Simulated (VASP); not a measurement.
# LuAlN2 (P4/mmm) in VASP: single point with r2SCAN

Aim: the single point of LuAlN2 with r2SCAN.

All numbers are computed with VASP 6.6.1; they aren't measurements. Logs are shortened: lines on timing, memory, paths and dates and some standing lists are left out, and cuts for length are marked.

## 1. The cell of the first run

The structure is tetragonal, space group P4/mmm (No. 123). Conventional cell: a = 3.171 Å, b = 3.171 Å, c = 4.478 Å, α = 90.00°, β = 90.00°, γ = 90.00°. Al (site symmetry 4/mmm) has 6 N at 2.24 Å within 3.0 Å. Within 3.0 Å of N (site symmetry 4/mmm) lie 2 Al at 2.24 Å and 4 Lu at 2.24 Å. Within 3.0 Å of N (site symmetry 4/mmm) lie 2 Lu at 2.24 Å and 4 Al at 2.24 Å. Lu (site symmetry 4/mmm) has 6 N at 2.24 Å within 3.0 Å.

## 2. Single point, r2SCAN

Input file POSCAR:

```
LuAlN2
1.0
    3.1709141828      0.0000000000      0.0000000000
    0.0000000000      3.1709141828      0.0000000000
    0.0000000000      0.0000000000      4.4782944387
Al N Lu
1 2 1
Direct
    0.0000000000      0.0000000000      0.0000000000
    0.0000000000      0.0000000000      0.5000000000
    0.5000000000      0.5000000000      0.0000000000
    0.5000000000      0.5000000000      0.5000000000
```

Input file INCAR.step1:

```
SYSTEM = LuAlN2
ALGO     = Normal         ! electronic algorithm
EDIFF    = 1E-5           ! SCF threshold, eV
ENCUT    = 660            ! plane-wave cutoff, eV
GGA      = PE             ! functional
GGA_COMPAT= .False.      
ISMEAR   = 0              ! smearing method
LASPH    = .True.         ! aspherical terms in the spheres
LCHARG   = .False.        ! write CHGCAR
LREAL    = .False.        ! projectors in reciprocal space
LWAVE    = .True.         ! write WAVECAR
NBANDS   = 27             ! bands
NELM     = 120            ! most SCF steps
PREC     = Accurate       ! precision mode
SIGMA    = 0.01           ! smearing width, eV
```

Input file INCAR.step2:

```
SYSTEM = LuAlN2
ALGO     = Normal         ! electronic algorithm
EDIFF    = 1E-6           ! SCF threshold, eV
ENCUT    = 660            ! plane-wave cutoff, eV
GGA_COMPAT= .False.      
ISIF     = 2              ! what is computed and relaxed
ISMEAR   = 0              ! smearing method
ISTART   = 1            
LASPH    = .True.         ! aspherical terms in the spheres
LCHARG   = .False.        ! write CHGCAR
LMIXTAU  = .True.       
LREAL    = .False.        ! projectors in reciprocal space
LWAVE    = .False.        ! write WAVECAR
METAGGA  = R2SCAN         ! meta-GGA
NBANDS   = 27             ! bands
NELM     = 120            ! most SCF steps
PREC     = Accurate       ! precision mode
SIGMA    = 0.01           ! smearing width, eV
```

Input file KPOINTS:

```
k-points
0
Gamma
  6 6 4
  0 0 0
```

Potentials or basis: VASP PAW PBE potentials, release 64 (Al, N, Lu).

The run is started by

```bash
$ cat potpaw_PBE.64/Al/POTCAR potpaw_PBE.64/N/POTCAR potpaw_PBE.64/Lu/POTCAR > POTCAR
$ cp INCAR.step1 INCAR
$ mpirun -np 1 vasp_std > vasp.out
$ cp INCAR.step2 INCAR
$ mpirun -np 1 vasp_std > vasp.out
```

OUTCAR:

```text
SYSTEM = LuAlN2
   EDIFF = 1E-6
   ENCUT = 660
   ISIF = 2
   ISMEAR = 0
   ISTART = 1
   LASPH = .True.
   LREAL = .False.
   METAGGA = R2SCAN
   NELM = 120
   PREC = Accurate

 ion  position               nearest neighbor table
   1  0.000  0.000  0.000-   2 2.24   2 2.24   3 2.24   3 2.24   3 2.24   3 2.24   4 3.17   4 3.17
                             4 3.17   4 3.17   4 3.17   4 3.17   4 3.17   4 3.17
   2  0.000  0.000  0.500-   1 2.24   1 2.24   4 2.24   4 2.24   4 2.24   4 2.24
   3  0.500  0.500  0.000-   4 2.24   4 2.24   1 2.24   1 2.24   1 2.24   1 2.24
   4  0.500  0.500  0.500-   3 2.24   3 2.24   2 2.24   2 2.24   2 2.24   2 2.24   1 3.17   1 3.17
                             1 3.17   1 3.17   1 3.17   1 3.17   1 3.17   1 3.17

  LATTYP: Found a simple tetragonal cell.
 ALAT       =     3.1709141828
 C/A-ratio  =     1.4123038911

  Lattice vectors:

 A1 = (   3.1709141828,   0.0000000000,   0.0000000000)
 A2 = (   0.0000000000,   3.1709141828,   0.0000000000)
 A3 = (   0.0000000000,   0.0000000000,   4.4782944387)

Analysis of symmetry for initial positions (statically):
=====================================================================
 Subroutine PRICEL returns:
 Original cell was already a primitive cell.

 Routine SETGRP: Setting up the symmetry group for a
 simple tetragonal supercell.

 Subroutine GETGRP returns: Found 16 space group operations
 (whereof 16 operations were pure point group operations)
 out of a pool of 16 trial point group operations.

The static configuration has the point symmetry D_4h.

Analysis of symmetry for dynamics (positions and initial velocities):
=====================================================================
 Subroutine PRICEL returns:
 Original cell was already a primitive cell.

 Routine SETGRP: Setting up the symmetry group for a
 simple tetragonal supercell.

 Subroutine GETGRP returns: Found 16 space group operations
 (whereof 16 operations were pure point group operations)
 out of a pool of 16 trial point group operations.

The dynamic configuration has the point symmetry D_4h.

 Subroutine INISYM returns: Found 16 space group operations
 (whereof 16 operations are pure point group operations),
 and found     1 'primitive' translations

----------------------------------------------------------------------------------------

                                     Primitive cell
[... 88 lines left out ...]
   ICHARG =      0    charge: 1-file 2-atom 10-const
   ISPIN  =      1    spin polarized calculation?
   LNONCOLLINEAR =      F non collinear calculations
   LSORBIT =      F    spin-orbit coupling
   LASPH  =      T    aspherical Exc in radial PAW
   ENCUT  =  660.0 eV  48.51 Ry    6.96 a.u.   6.64  6.64  9.38*2*pi/ulx,y,z
   NELM   =    120;   NELMIN=  2; NELMDL=  0     # of ELM steps
   EDIFF  = 0.1E-05   stopping-criterion for ELM
   LREAL  =      F    real-space projection
   EDIFFG = 0.1E-04   stopping-criterion for IOM
   NSW    =      0    number of steps for IOM
   IBRION =     -1    ionic relax: 0-MD 1-quasi-New 2-CG
   NFREE  =      0    steps in history (QN), initial steepest desc. (CG)
   ISIF   =      2    stress and relaxation
   ISYM   =      2    0-nonsym 1-usesym 2-fastsym
   POTIM  = 0.5000    time-step for ionic-motion
   TEBEG  =    0.0;   TEEND  =   0.0 temperature during run
   PSTRESS=    0.0 pullay stress
   NELECT =      38.0000    total number of electrons
   NUPDOWN=      -1.0000    fix difference up-down
   EMIN   =  10.00;   EMAX   =-10.00  energy-range for DOS
   EFERMI =   0.00;   METHOD = LEGACY
   ISMEAR =     0;   SIGMA  =   0.01  broadening in eV -4-tet -1-fermi 0-gaus
   EFERMI_NEDOS =   21; number of points for ismear=-14 and -15
   IALGO  =     38    algorithm
   IMIX   =      4    mixing-type and parameters
     AMIX     =   0.40;   BMIX     =  1.00
     AMIX_MAG =   1.60;   BMIX_MAG =  1.00
  volume/ion in A,a.u.               =      11.26        75.97
  Fermi-wavevector in a.u.,A,eV,Ry     =   1.547066  2.923531 32.564361  2.393413
  Thomas-Fermi vector in A             =   2.652212
   LORBIT       =      0    0 simple, 1 ext, 2 COOP (PROOUT), +10 PAW based schemes
   METAGGA = R2SCAN    functional components
   LHFCALC =     F    Hartree Fock is set to
   AEXX    =    0.0000 exact exchange contribution
   IVDW    =     0    specifies the selected vdW correction
   LEPSILON=     F    determine dielectric tensor
   LRPA    =     F    only Hartree local field effects (RPA)
 non-spin polarized calculation
 Gauss-broadening in eV      SIGMA  =   0.01
  energy-cutoff  :      660.00
  volume of cell :       45.03
 maximum number of plane-waves:      1757
 NGX is ok and might be reduce to    28
   NGX = 13   NGY = 13   NGZ = 19

 number of electron      37.9999995 magnetization

 Free energy of the ion-electron system (eV)
  ---------------------------------------------------
  ext. energy  EPLUGINS =         0.00000000
  ---------------------------------------------------
  free energy    TOTEN  =       -68.56856883 eV

  energy without entropy =      -68.56856883  energy(sigma->0) =      -68.56856883

 E-fermi :   6.1359     XC(G=0): -13.0499

 val. band max:        6.0542337349   @ k =   0.0000   0.0000   0.0000
 cond. band min:       7.0243097714   @ k =   0.0000   0.0000   0.0000
 fundamental gap:      0.9700760365
 Fermi energy:         6.1358689893

 k-point     1 :       0.0000    0.0000    0.0000
  band No.  band energies     occupation
      1     -49.6697      2.00000
      2     -20.0080      2.00000
      3     -19.6286      2.00000
      4     -19.6286      2.00000
      5     -10.4649      2.00000
      6      -8.5164      2.00000
[... 709 lines left out ...]
     26      14.9721      0.00000
     27      18.6985      0.00000

 [... further k-points ...]
[... 5 lines left out ...]
  --------------------------------------------------------------------------------------
  -------------------------------------------------------------------------------------
  Total        0.3180332      0.3180332      0.2557873      0.0000000      0.0000000      0.0000000
  in kB       11.3162195     11.3162195      9.1013959      0.0000000      0.0000000      0.0000000
  external PRESSURE =      10.5779450 kB  Pullay stress =       0.0000000 kB

 VOLUME and BASIS-vectors are now :
 -----------------------------------------------------------------------------
  energy-cutoff  :      660.00
  volume of cell :       45.03
      direct lattice vectors                 reciprocal lattice vectors
     3.170914183  0.000000000  0.000000000     0.315366466  0.000000000  0.000000000
     0.000000000  3.170914183  0.000000000     0.000000000  0.315366466  0.000000000
     0.000000000  0.000000000  4.478294439     0.000000000  0.000000000  0.223299297

 POSITION                                       TOTAL-FORCE (eV/Angst)
 -----------------------------------------------------------------------------------
      0.00000      0.00000      0.00000         0.000000      0.000000      0.000000
      0.00000      0.00000      2.23915         0.000000      0.000000      0.000000
      1.58546      1.58546      0.00000         0.000000      0.000000      0.000000
      1.58546      1.58546      2.23915         0.000000      0.000000      0.000000
 -----------------------------------------------------------------------------------
    total drift:                                0.000000      0.000000      0.000000

  FREE ENERGIE OF THE ION-ELECTRON SYSTEM (eV)
  ---------------------------------------------------
  free  energy   TOTEN  =       -68.5685688341 eV

  energy  without entropy=      -68.5685688341  energy(sigma->0) =      -68.56856883
```

OSZICAR.step1:

```text
N       E                     dE             d eps       ncg     rms          rms(c)
DAV:   1     0.256494951657E+03    0.25649E+03   -0.17626E+04  2279   0.488E+03
DAV:   2     0.510982780804E+00   -0.25598E+03   -0.24310E+03  1892   0.629E+02
DAV:   3    -0.316914603787E+02   -0.32202E+02   -0.31568E+02  1940   0.144E+02
DAV:   4    -0.338002933546E+02   -0.21088E+01   -0.20959E+01  2513   0.326E+01
DAV:   5    -0.338736477007E+02   -0.73354E-01   -0.73227E-01  2478   0.505E+00    0.143E+01
DAV:   6    -0.293674252789E+02    0.45062E+01   -0.12556E+01  2562   0.642E+01    0.670E+00
DAV:   7    -0.294644366273E+02   -0.97011E-01   -0.23823E+00  2489   0.257E+01    0.413E+00
DAV:   8    -0.294453074072E+02    0.19129E-01   -0.62843E-01  2559   0.142E+01    0.114E+00
DAV:   9    -0.294139606631E+02    0.31347E-01   -0.16339E-01  2722   0.846E+00    0.343E-01
DAV:  10    -0.294155586484E+02   -0.15980E-02   -0.23379E-02  2155   0.106E+00    0.205E-01
DAV:  11    -0.294157078372E+02   -0.14919E-03   -0.15531E-03  2394   0.500E-01    0.473E-02
DAV:  12    -0.294156727316E+02    0.35106E-04   -0.31835E-04  2618   0.255E-01    0.171E-02
DAV:  13    -0.294156708902E+02    0.18414E-05   -0.46016E-05  2277   0.902E-02
   1 F= -.29415671E+02 E0= -.29415671E+02  d E =-.741377E-57
```

Wall time 3.3 min (1 thread of Intel Xeon 8481C, shared host); peak memory 0.23 GiB.

Results:

* Free energy: -68.5686 eV
* Pressure: 1.1 GPa
* Band gap on the k mesh: 0.97 eV

Stress tensor (GPa, compression positive):
```
1.13 0.00 0.00
0.00 1.13 0.00
0.00 0.00 0.91
```

Caveat: the PAW data sets were made with another functional, which shifts forces and pressure a little; spin-orbit coupling is left out, which moves the levels of the heavy elements. A k mesh can miss the band edges.
